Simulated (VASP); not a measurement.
# Cu2ICl (P4mm) in VASP: single point with PBEsol

Aim: the single point of Cu2ICl with PBEsol.

All numbers are computed with VASP 6.6.1; they aren't measurements. Logs are shortened: lines on timing, memory, paths and dates and some standing lists are left out, and cuts for length are marked.

## (1) The cell of the first run

It takes space group P4mm (No. 99, tetragonal). The conventional cell has a = 3.871 Å, b = 3.871 Å, c = 5.984 Å, α = 90.00°, β = 90.00°, γ = 90.00°. Within 3.1 Å of Cu (site symmetry 2mm) lie 2 Cl at 2.38 Å and 2 I at 2.61 Å and 4 Cu at 2.74 Å. Within 3.1 Å of Cl (site symmetry 4mm) lie 4 Cu at 2.38 Å. Within 3.4 Å of I (site symmetry 4mm) lie 4 Cu at 2.61 Å.

## (2) Single point, PBEsol

File INCAR:

```
PREC = Accurate ; ENCUT = 520
EDIFF = 1E-6 ; ISMEAR = 0
SIGMA = 0.01 ; LREAL = F
LASPH = T ; NELM = 100
ALGO = Normal ; ISIF = 2
LWAVE = F ; LCHARG = F
GGA = PS ; NBANDS = 26
```

File KPOINTS:

```
Automatic mesh
0
Gamma
  6 6 4
```

File POSCAR:

```
Cu2ICl
1.0
    3.8712142340      0.0000000000      0.0000000000
    0.0000000000      3.8712142340      0.0000000000
    0.0000000000      0.0000000000      5.9837753790
Cu Cl I
2 1 1
Direct
    0.5000000000      0.5000000000      0.0148612702
    0.0000000000      0.0000000000      0.0148612702
    0.5000000000      0.0000000000      0.2468928100
    0.0000000000      0.5000000000      0.7233846497
```

Potentials or basis: VASP PAW PBE potentials, release 64 (Cu, Cl, I).

On the command line:

```
$ cat potpaw_PBE.64/Cu/POTCAR potpaw_PBE.64/Cl/POTCAR potpaw_PBE.64/I/POTCAR > POTCAR
$ mpirun -np 1 vasp_std > vasp.out
```

OUTCAR:

```text
PREC = Accurate
   ENCUT = 520
   EDIFF = 1E-6
   ISMEAR = 0
   LREAL = F
   LASPH = T
   NELM = 100
   ISIF = 2
   GGA = PS

 ion  position               nearest neighbor table
   1  0.500  0.500  0.015-   3 2.38   3 2.38   4 2.61   4 2.61   2 2.74   2 2.74   2 2.74   2 2.74

   2  0.000  0.000  0.015-   3 2.38   3 2.38   4 2.61   4 2.61   1 2.74   1 2.74   1 2.74   1 2.74

   3  0.500  0.000  0.247-   1 2.38   2 2.38   1 2.38   2 2.38
   4  0.000  0.500  0.723-   1 2.61   2 2.61   2 2.61   1 2.61

  LATTYP: Found a simple tetragonal cell.
 ALAT       =     3.8712142340
 C/A-ratio  =     1.5457102132

  Lattice vectors:

 A1 = (   3.8712142340,   0.0000000000,   0.0000000000)
 A2 = (   0.0000000000,   3.8712142340,   0.0000000000)
 A3 = (   0.0000000000,   0.0000000000,   5.9837753790)

Analysis of symmetry for initial positions (statically):
=====================================================================
 Subroutine PRICEL returns:
 Original cell was already a primitive cell.

 Routine SETGRP: Setting up the symmetry group for a
 simple tetragonal supercell.

 Subroutine GETGRP returns: Found  8 space group operations
 (whereof  4 operations were pure point group operations)
 out of a pool of 16 trial point group operations.

The static configuration has the point symmetry C_2v.
 The point group associated with its full space group is C_4v.

Analysis of symmetry for dynamics (positions and initial velocities):
=====================================================================
 Subroutine PRICEL returns:
 Original cell was already a primitive cell.

 Routine SETGRP: Setting up the symmetry group for a
 simple tetragonal supercell.

 Subroutine GETGRP returns: Found  8 space group operations
 (whereof  4 operations were pure point group operations)
 out of a pool of 16 trial point group operations.

The dynamic configuration has the point symmetry C_2v.
 The point group associated with its full space group is C_4v.

 Subroutine INISYM returns: Found  8 space group operations
 (whereof  4 operations are pure point group operations),
 and found     1 'primitive' translations

----------------------------------------------------------------------------------------

                                     Primitive cell

  volume of cell :      89.6747

  direct lattice vectors                    reciprocal lattice vectors
     3.871214234  0.000000000  0.000000000     0.258316884  0.000000000  0.000000000
     0.000000000  3.871214234  0.000000000     0.000000000  0.258316884  0.000000000
     0.000000000  0.000000000  5.983775379     0.000000000  0.000000000  0.167118573

  length of vectors
     3.871214234  3.871214234  5.983775379     0.258316884  0.258316884  0.167118573

  position of ions in fractional coordinates (direct lattice)
     0.500000000  0.500000000  0.014861270
     0.000000000  0.000000000  0.014861270
     0.500000000  0.000000000  0.246892810
     0.000000000  0.500000000  0.723384650

  ion indices of the primitive-cell ions
   primitive index   ion index
                 1           1
                 2           2
                 3           3
                 4           4

----------------------------------------------------------------------------------------

 KPOINTS: Automatic mesh

Automatic generation of k-mesh.
 Grid dimensions read from file:
 generate k-points for:    6    6    4

 Generating k-lattice:

  Cartesian coordinates                     Fractional coordinates (reciprocal lattice)
     0.043052814  0.000000000  0.000000000     0.166666667  0.000000000  0.000000000
     0.000000000  0.043052814  0.000000000     0.000000000  0.166666667  0.000000000
     0.000000000  0.000000000  0.041779643     0.000000000  0.000000000  0.250000000

  Length of vectors
     0.043052814  0.043052814  0.041779643

  Shift w.r.t. Gamma in fractional coordinates (k-lattice)
     0.000000000  0.000000000  0.000000000

 Subroutine IBZKPT returns following result:
 ===========================================

 Found     30 irreducible k-points:

 Following reciprocal coordinates:
            Coordinates               Weight
  0.000000  0.000000  0.000000      1.000000
  0.166667  0.000000  0.000000      4.000000
  0.333333  0.000000  0.000000      4.000000
  0.500000  0.000000  0.000000      2.000000
  0.166667  0.166667  0.000000      4.000000
  0.333333  0.166667  0.000000      8.000000
[... 16 lines left out ...]
  0.333333  0.000000  0.500000      4.000000
  0.500000  0.000000  0.500000      2.000000
 [... further k-points ...]
   k-points           NKPTS =     30   k-points in BZ     NKDIM =     30   number of bands    NBANDS=     26
   number of dos      NEDOS =    301   number of ions     NIONS =      4
   total plane-waves  NPLWV =  43200
   dimension x,y,z NGX =    30 NGY =   30 NGZ =   48
   dimension x,y,z NGXF=    60 NGYF=   60 NGZF=   96
   ions per type =               2   1   1
   NGX,Y,Z   is equivalent  to a cutoff of  12.88, 12.88, 13.34 a.u.
   NGXF,Y,Z  is equivalent  to a cutoff of  25.77, 25.77, 26.67 a.u.
 SYSTEM =  unknown system
   PREC   = accura    normal or accurate (medium, high low for compatibility)
   ISTART =      0    job   : 0-new  1-cont  2-samecut
   ICHARG =      2    charge: 1-file 2-atom 10-const
   ISPIN  =      1    spin polarized calculation?
   LNONCOLLINEAR =      F non collinear calculations
   LSORBIT =      F    spin-orbit coupling
   LASPH  =      T    aspherical Exc in radial PAW
   ENCUT  =  520.0 eV  38.22 Ry    6.18 a.u.   7.20  7.20 11.13*2*pi/ulx,y,z
   NELM   =    100;   NELMIN=  2; NELMDL= -5     # of ELM steps
   EDIFF  = 0.1E-05   stopping-criterion for ELM
   LREAL  =      F    real-space projection
   EDIFFG = 0.1E-04   stopping-criterion for IOM
   NSW    =      0    number of steps for IOM
   IBRION =     -1    ionic relax: 0-MD 1-quasi-New 2-CG
   NFREE  =      0    steps in history (QN), initial steepest desc. (CG)
   ISIF   =      2    stress and relaxation
   ISYM   =      2    0-nonsym 1-usesym 2-fastsym
   POTIM  = 0.5000    time-step for ionic-motion
   TEBEG  =    0.0;   TEEND  =   0.0 temperature during run
   PSTRESS=    0.0 pullay stress
   NELECT =      36.0000    total number of electrons
   NUPDOWN=      -1.0000    fix difference up-down
   EMIN   =  10.00;   EMAX   =-10.00  energy-range for DOS
   EFERMI =   0.00;   METHOD = LEGACY
   ISMEAR =     0;   SIGMA  =   0.01  broadening in eV -4-tet -1-fermi 0-gaus
   EFERMI_NEDOS =   21; number of points for ismear=-14 and -15
   IALGO  =     38    algorithm
   IMIX   =      4    mixing-type and parameters
     AMIX     =   0.40;   BMIX     =  1.00
     AMIX_MAG =   1.60;   BMIX_MAG =  1.00
  volume/ion in A,a.u.               =      22.42       151.29
  Fermi-wavevector in a.u.,A,eV,Ry     =   1.207682  2.282187 19.844026  1.458495
  Thomas-Fermi vector in A             =   2.343312
   LORBIT       =      0    0 simple, 1 ext, 2 COOP (PROOUT), +10 PAW based schemes
   GGA     = PS    functional components
   LHFCALC =     F    Hartree Fock is set to
   AEXX    =    0.0000 exact exchange contribution
   IVDW    =     0    specifies the selected vdW correction
   LEPSILON=     F    determine dielectric tensor
   LRPA    =     F    only Hartree local field effects (RPA)
 non-spin polarized calculation
 Gauss-broadening in eV      SIGMA  =   0.01
  energy-cutoff  :      520.00
  volume of cell :       89.67
 maximum number of plane-waves:      2440
 NGX is ok and might be reduce to    30
   NGX = 15   NGY = 15   NGZ = 23

 number of electron      35.9999965 magnetization

 Free energy of the ion-electron system (eV)
  ---------------------------------------------------
  ext. energy  EPLUGINS =         0.00000000
  ---------------------------------------------------
  free energy    TOTEN  =       -13.27343636 eV

  energy without entropy =      -13.27343636  energy(sigma->0) =      -13.27343636

 E-fermi :   4.4918     XC(G=0):  -9.5939

 val. band max:        4.3779095775   @ k =   0.0000   0.0000   0.0000
 cond. band min:       5.3779543163   @ k =   0.0000   0.0000   0.0000
 fundamental gap:      1.0000447387
 Fermi energy:         4.4917811575

 k-point     1 :       0.0000    0.0000    0.0000
  band No.  band energies     occupation
      1     -12.1030      2.00000
      2      -9.2756      2.00000
      3      -2.0170      2.00000
      4      -0.5027      2.00000
      5      -0.5027      2.00000
      6       0.0600      2.00000
[... 18 lines left out ...]
     25      13.4717      0.00000
     26      14.6826      0.00000

 k-point     2 :       0.1667    0.0000    0.0000
  band No.  band energies     occupation
      1     -12.0578      2.00000
      2      -9.1945      2.00000
      3      -1.8473      2.00000
      4      -0.7862      2.00000
      5      -0.4897      2.00000
      6       0.0985      2.00000
[... 18 lines left out ...]
     25      13.0953      0.00000
     26      14.3196      0.00000

 k-point     3 :       0.3333    0.0000    0.0000
  band No.  band energies     occupation
      1     -11.9647      2.00000
      2      -9.0196      2.00000
      3      -1.5215      2.00000
      4      -1.2058      2.00000
      5      -0.4641      2.00000
      6      -0.3878      2.00000
[... 18 lines left out ...]
     25      12.3562      0.00000
     26      12.7895      0.00000

 k-point     4 :       0.5000    0.0000    0.0000
  band No.  band energies     occupation
      1     -11.9167      2.00000
      2      -8.9246      2.00000
      3      -1.6184      2.00000
      4      -1.1711      2.00000
      5      -0.6476      2.00000
      6      -0.4514      2.00000
[... 18 lines left out ...]
     25      11.8548      0.00000
     26      12.0345      0.00000

 k-point     5 :       0.1667    0.1667    0.0000
  band No.  band energies     occupation
      1     -12.0148      2.00000
      2      -9.1106      2.00000
      3      -1.6937      2.00000
      4      -0.8000      2.00000
      5      -0.7749      2.00000
      6       0.1432      2.00000
[... 18 lines left out ...]
     25      11.9961      0.00000
     26      13.0858      0.00000

 k-point     6 :       0.3333    0.1667    0.0000
  band No.  band energies     occupation
      1     -11.9264      2.00000
      2      -8.9291      2.00000
      3      -1.4875      2.00000
      4      -1.1808      2.00000
      5      -0.8342      2.00000
      6      -0.0533      2.00000
[... 427 lines left out ...]
 k-point    21 :       0.0000    0.0000    0.5000
  band No.  band energies     occupation
      1     -12.0803      2.00000
      2      -9.3372      2.00000
      3      -1.4285      2.00000
      4      -0.7059      2.00000
      5      -0.5202      2.00000
      6      -0.5202      2.00000
[... 18 lines left out ...]
     25      11.0602      0.00000
     26      12.6788      0.00000

 k-point    22 :       0.1667    0.0000    0.5000
  band No.  band energies     occupation
      1     -12.0398      2.00000
      2      -9.2397      2.00000
      3      -1.4928      2.00000
      4      -1.0157      2.00000
      5      -0.5029      2.00000
      6      -0.2365      2.00000
[... 18 lines left out ...]
     25      11.1941      0.00000
     26      13.4602      0.00000

 k-point    23 :       0.3333    0.0000    0.5000
  band No.  band energies     occupation
      1     -11.9566      2.00000
      2      -9.0271      2.00000
      3      -1.8053      2.00000
      4      -1.3966      2.00000
      5      -0.4689      2.00000
      6       0.0831      2.00000
[... 18 lines left out ...]
     25      12.1034      0.00000
     26      12.8681      0.00000

 k-point    24 :       0.5000    0.0000    0.5000
  band No.  band energies     occupation
      1     -11.9138      2.00000
      2      -8.9102      2.00000
      3      -1.9790      2.00000
      4      -1.6844      2.00000
      5      -0.4522      2.00000
      6       0.0255      2.00000
[... 18 lines left out ...]
     25      12.1627      0.00000
     26      12.9459      0.00000

 [... further k-points ...]

------------------------ aborting loop because EDIFF is reached ----------------------------------------

  FORCE on cell =-STRESS in cart. coord.  units (eV):
  Direction    XX          YY          ZZ          XY          YZ          ZX
  --------------------------------------------------------------------------------------
  -------------------------------------------------------------------------------------
  Total        0.1190631      0.1190631      0.1048019      0.0000000      0.0000000      0.0000000
  in kB        2.1272471      2.1272471      1.8724494      0.0000000      0.0000000      0.0000000
  external PRESSURE =       2.0423145 kB  Pullay stress =       0.0000000 kB

 VOLUME and BASIS-vectors are now :
 -----------------------------------------------------------------------------
  energy-cutoff  :      520.00
  volume of cell :       89.67
      direct lattice vectors                 reciprocal lattice vectors
     3.871214234  0.000000000  0.000000000     0.258316884  0.000000000  0.000000000
     0.000000000  3.871214234  0.000000000     0.000000000  0.258316884  0.000000000
     0.000000000  0.000000000  5.983775379     0.000000000  0.000000000  0.167118573

 POSITION                                       TOTAL-FORCE (eV/Angst)
 -----------------------------------------------------------------------------------
      1.93561      1.93561      0.08893         0.000000      0.000000     -0.007336
      0.00000      0.00000      0.08893         0.000000      0.000000     -0.007336
      1.93561      0.00000      1.47735         0.000000      0.000000      0.032211
      0.00000      1.93561      4.32857         0.000000      0.000000     -0.017539
 -----------------------------------------------------------------------------------
    total drift:                                0.000000      0.000000      0.001045

  FREE ENERGIE OF THE ION-ELECTRON SYSTEM (eV)
  ---------------------------------------------------
  free  energy   TOTEN  =       -13.2734363625 eV

  energy  without entropy=      -13.2734363625  energy(sigma->0) =      -13.27343636
```

Wall time 72 s (1 thread of Intel Xeon Platinum 8259CL at 2.50GHz (Skylake/Cascade Lake), shared host); peak memory 0.24 GiB.

Results:

```
Free energy            : -13.2734 eV
Pressure               : 0.2 GPa
Largest force          : 0.032 eV/Å
Band gap on the k mesh : 1.00 eV
```

Forces in eV/Å, atoms in the order of the input:
```
Cu   0.000  0.000 -0.007
Cu   0.000  0.000 -0.007
Cl   0.000  0.000  0.032
I    0.000  0.000 -0.018
```

Levels at points of the mesh, in eV from the valence-band top:
```tsv
k point	band 16	band 17	band 18	band 19	band 20	band 21
(0.00, 0.00, 0.00)	-0.94	0.00	0.00	1.00	3.81	3.98
(0.50, 0.00, 0.00)	-0.95	-0.79	-0.12	3.29	3.95	5.15
(0.50, 0.50, 0.00)	-1.54	-0.90	-0.90	2.93	3.11	3.40
(0.00, 0.00, 0.50)	-0.94	-0.23	-0.23	2.67	3.87	4.27
(0.50, 0.00, 0.50)	-0.73	-0.64	-0.06	1.95	3.23	5.66
(0.50, 0.50, 0.50)	-1.54	-0.83	-0.83	3.85	4.45	4.45
```

Caveat: the PAW data sets were made with another functional, which shifts forces and pressure a little; spin-orbit coupling is left out, which moves the levels of the heavy elements; this functional lacks dispersion, which binds layers or chains, so the pressure and a relaxed spacing across them are unreliable.
